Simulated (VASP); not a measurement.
These are PBEsol GGA, VASP's PBE PAW potentials (set 64) (plane waves; VASP) values and carry that method's errors.

A VASP calculation is set up with these files.

### INCAR
```
SYSTEM = AlPt3
PREC = Accurate; ENCUT = 400; LREAL = F
LASPH = T
EDIFF = 1E-6; NELM = 100; ALGO = Normal
LMAXMIX = 6
ISMEAR = 1; SIGMA = 0.1
GGA = PS
IBRION = 2; NSW = 60; ISIF = 3
EDIFFG = -0.01
LWAVE = F; LCHARG = F
```

File KPOINTS:
```
Automatic mesh
0
Gamma
9 9 9
0 0 0
```

POSCAR:
```
AlPt3
1
    3.8720496580    -0.0000000000    -0.0000000000
   -0.0000000000     3.8720496580     0.0000000000
   -0.0000000000    -0.0000000000     3.8720496580
Pt Al
3 1
Direct
  0.0000000000   0.0000000000   0.0000000000
  0.5000000000   0.5000000000   0.0000000000
  0.5000000000   0.0000000000   0.5000000000
  0.0000000000   0.5000000000   0.5000000000
```

POTCAR, in this order: Pt Al (PBE.64 set). Program: vasp_std.

The run wrote:

OUTCAR:
```
 ion  position               nearest neighbor table
   1  0.000  0.000  0.000-   2 2.74   3 2.74   4 2.74   3 2.74   4 2.74   2 2.74   4 2.74   4 2.74
                             2 2.74   3 2.74   3 2.74   2 2.74
   2  0.500  0.500  0.000-   1 2.74   3 2.74   4 2.74   3 2.74   4 2.74   1 2.74   3 2.74   3 2.74
                             1 2.74   4 2.74   4 2.74   1 2.74
   3  0.500  0.000  0.500-   1 2.74   2 2.74   4 2.74   1 2.74   2 2.74   2 2.74   4 2.74   2 2.74
                             1 2.74   4 2.74   1 2.74   4 2.74
   4  0.000  0.500  0.500-   1 2.74   2 2.74   3 2.74   1 2.74   2 2.74   1 2.74   3 2.74   1 2.74
                             2 2.74   3 2.74   2 2.74   3 2.74
  LATTYP: Found a simple cubic cell.
 ALAT       =     3.8720496580
 Subroutine PRICEL returns:
 Original cell was already a primitive cell.
 Subroutine GETGRP returns: Found 48 space group operations
The static configuration has the point symmetry D_4h.
 The point group associated with its full space group is O_h .
The dynamic configuration has the point symmetry D_4h.
 Subroutine INISYM returns: Found 48 space group operations
 Subroutine IBZKPT returns following result:
 Found     35 irreducible k-points:

 Following reciprocal coordinates:
            Coordinates               Weight
  0.000000  0.000000  0.000000      1.000000
  0.111111  0.000000  0.000000      6.000000
  0.222222  0.000000  0.000000      6.000000
  0.333333  0.000000  0.000000      6.000000
  0.444444  0.000000  0.000000      6.000000
  0.111111  0.111111  0.000000     12.000000
  0.222222  0.111111  0.000000     24.000000
  0.333333  0.111111  0.000000     24.000000
  0.444444  0.111111  0.000000     24.000000
  0.222222  0.222222  0.000000     12.000000
  0.333333  0.222222  0.000000     24.000000
  0.444444  0.222222  0.000000     24.000000
  0.333333  0.333333  0.000000     12.000000
  0.444444  0.333333  0.000000     24.000000
  0.444444  0.444444  0.000000     12.000000
  0.111111  0.111111  0.111111      8.000000
  0.222222  0.111111  0.111111     24.000000
...
```

OSZICAR:
```
       N       E                     dE             d eps       ncg     rms          rms(c)
DAV:   1     0.151258921751E+03    0.15126E+03   -0.13643E+04  1472   0.122E+03
DAV:   2    -0.229613453278E+02   -0.17422E+03   -0.16387E+03  1564   0.273E+02
DAV:   3    -0.296443669567E+02   -0.66830E+01   -0.64054E+01  1636   0.488E+01
DAV:   4    -0.297492782100E+02   -0.10491E+00   -0.10443E+00  1528   0.618E+00
DAV:   5    -0.297507153409E+02   -0.14371E-02   -0.14370E-02  1628   0.737E-01    0.216E+01
DAV:   6    -0.279834233664E+02    0.17673E+01   -0.59735E+00  1536   0.188E+01    0.977E+00
DAV:   7    -0.278537506152E+02    0.12967E+00   -0.15023E-01  1484   0.257E+00    0.473E+00
DAV:   8    -0.278172979579E+02    0.36453E-01   -0.40992E-02  1560   0.117E+00    0.420E-01
DAV:   9    -0.278168450352E+02    0.45292E-03   -0.23619E-03  1520   0.297E-01    0.151E-01
DAV:  10    -0.278168131004E+02    0.31935E-04   -0.31656E-04  1580   0.140E-01    0.366E-02
DAV:  11    -0.278168099688E+02    0.31316E-05   -0.14921E-05  1556   0.287E-02    0.209E-02
DAV:  12    -0.278168098266E+02    0.14215E-06   -0.38306E-06  1444   0.145E-02
   1 F= -.27816810E+02 E0= -.27816478E+02  d E =-.278168E+02
```

### OUTCAR
```
------------------------ aborting loop because EDIFF is reached ----------------------------------------
  FORCE on cell =-STRESS in cart. coord.  units (eV):
  Direction    XX          YY          ZZ          XY          YZ          ZX
  --------------------------------------------------------------------------------------
  Total        0.0029229      0.0029229      0.0029229      0.0000000      0.0000000      0.0000000
  in kB        0.0806672      0.0806672      0.0806672      0.0000000      0.0000000      0.0000000
  external PRESSURE =       0.0806672 kB  Pullay stress =       0.0000000 kB
  volume of cell :       58.05
      direct lattice vectors                 reciprocal lattice vectors
     3.872049658  0.000000000  0.000000000     0.258261151  0.000000000  0.000000000
     0.000000000  3.872049658  0.000000000     0.000000000  0.258261151  0.000000000
     0.000000000  0.000000000  3.872049658     0.000000000  0.000000000  0.258261151
  FREE ENERGIE OF THE ION-ELECTRON SYSTEM (eV)
  ---------------------------------------------------
  free  energy   TOTEN  =       -27.8168098266 eV

  energy  without entropy=      -27.8158140341  energy(sigma->0) =      -27.81647790

 reached required accuracy - stopping structural energy minimisation
```
(Selected blocks of OUTCAR.)

The structure was generated: AlPt3 was put into an ordered model structure (Pm-3m), which need not be its known phase. It was relaxed first, which changed the volume by -6 %. The start is the result of an earlier pass. The electron count is odd and the run is not spin-polarised, which forces a metal.
